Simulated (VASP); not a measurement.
# VASP 6.6.1 run: LaP

INCAR

```
EDIFF = 1E-7
PREC = Accurate
ISIF = 2
LCHARG = .FALSE.
LASPH = .TRUE.
ISMEAR = -1
NSW = 0
LREAL = .FALSE.
LWAVE = .FALSE.
GGA = PE
NBANDS = 15
NELM = 64
ENCUT = 520
SIGMA = 5
IBRION = -1
```

KPOINTS

```
KPOINTS created by Atomic Simulation Environment
0
Gamma
8 8 8
0 0 0
```

POSCAR

```
La P
 1.0000000000000000
     0.0000000000000000    3.0526313228999999    3.0526313228999999
     3.0526313228999999    0.0000000000000000    3.0526313228999999
     3.0526313228999999    3.0526313228999999    0.0000000000000000
 La  P
   1   1
Cartesian
  0.0000000000000000  0.0000000000000000  0.0000000000000000
  3.0526313228999999  3.0526313228999999  3.0526313228999999
```

The recommended PBE PAW datasets give the neutral cell 16 valence electrons.

Command

```
mpirun -np 1 vasp_std
```

OSZICAR

```
N       E                     dE             d eps       ncg     rms          rms(c)
DAV:   1     0.703670812856E+02    0.70367E+02   -0.57397E+03   878   0.135E+03
DAV:   2    -0.479668296055E+02   -0.11833E+03   -0.11144E+03  1106   0.203E+02
DAV:   3    -0.613120835354E+02   -0.13345E+02   -0.13102E+02  1267   0.969E+01
DAV:   4    -0.623355044902E+02   -0.10234E+01   -0.10142E+01  1537   0.180E+01
DAV:   5    -0.623940927607E+02   -0.58588E-01   -0.58481E-01  1235   0.387E+00    0.173E+01
DAV:   6    -0.622799090645E+02    0.11418E+00   -0.22562E+02  1572   0.115E+02    0.133E+01
DAV:   7    -0.578604953304E+02    0.44194E+01   -0.18725E+01  1354   0.351E+01    0.716E+00
DAV:   8    -0.571699898859E+02    0.69051E+00   -0.33625E+00  1646   0.118E+01    0.453E+00
DAV:   9    -0.568428244299E+02    0.32717E+00   -0.11343E+00  1483   0.806E+00    0.212E+00
DAV:  10    -0.568150233744E+02    0.27801E-01   -0.13334E+00  1401   0.879E+00    0.119E+00
...
DAV:  56    -0.567940427887E+02   -0.27176E-05   -0.27279E-05   547   0.222E-03    0.433E-03
DAV:  57    -0.567940447670E+02   -0.19783E-05   -0.19786E-05   540   0.169E-03    0.478E-03
DAV:  58    -0.567940468376E+02   -0.20706E-05   -0.20691E-05   540   0.170E-03    0.518E-03
DAV:  59    -0.567940488302E+02   -0.19926E-05   -0.19972E-05   561   0.145E-03    0.585E-03
DAV:  60    -0.567940508106E+02   -0.19805E-05   -0.19836E-05   540   0.148E-03    0.643E-03
DAV:  61    -0.567940538762E+02   -0.30656E-05   -0.30738E-05   526   0.124E-03    0.739E-03
DAV:  62    -0.567940566341E+02   -0.27579E-05   -0.27674E-05   526   0.161E-03    0.786E-03
DAV:  63    -0.567940594066E+02   -0.27725E-05   -0.27741E-05   519   0.947E-04    0.901E-03
DAV:  64    -0.567940618546E+02   -0.24480E-05   -0.24582E-05   512   0.139E-03
   1 F= -.56794062E+02 E0= -.21509516E+02  d E =-.705691E+02
```

Standard output (part)

```
POSCAR found type information on POSCAR LaP
 POSCAR found :  2 types and       2 ions
 LDA part: xc-table for (Slater+PW92), standard interpolation
 POSCAR, INCAR and KPOINTS ok, starting setup
 WAVECAR not read
 entering main loop
|     The electronic self-consistency was not achieved in the given           |
|     number of steps (NELM). The forces and other quantities evaluated       |
|     might not be reliable so examine the results carefully. If you find     |
|     spurious results, we suggest increasing NELM, if you were close to      |
|     convergence or switching to a different ALGO or adjusting the           |
|     density mixing parameters otherwise.                                    |
|     Your highest band is occupied at some k-points! Unless you are          |
|     performing a calculation for an insulator or semiconductor, without     |
|     unoccupied bands, you have included TOO FEW BANDS!! Please increase     |
|     the parameter NBANDS in file INCAR to ensure that the highest band      |
|     is unoccupied at all k-points. It is always recommended to include      |
|     a few unoccupied bands to accelerate the convergence of                 |
|     molecular-dynamics runs (even for insulators or semiconductors),        |
|     since the presence of unoccupied bands improves wavefunction            |
|     prediction and helps to suppress 'band-crossings'.                      |
```

It didn't converge.

**Question.** Why shouldn't this run be trusted?

**Answer.** Smearing far too wide. It didn't converge.

The VASP run behind this (2 atoms in its input) lasted 1.8 min of wall time on one MPI rank of Intel Xeon Platinum 8488C. The host was shared with other jobs, which can slow a run.
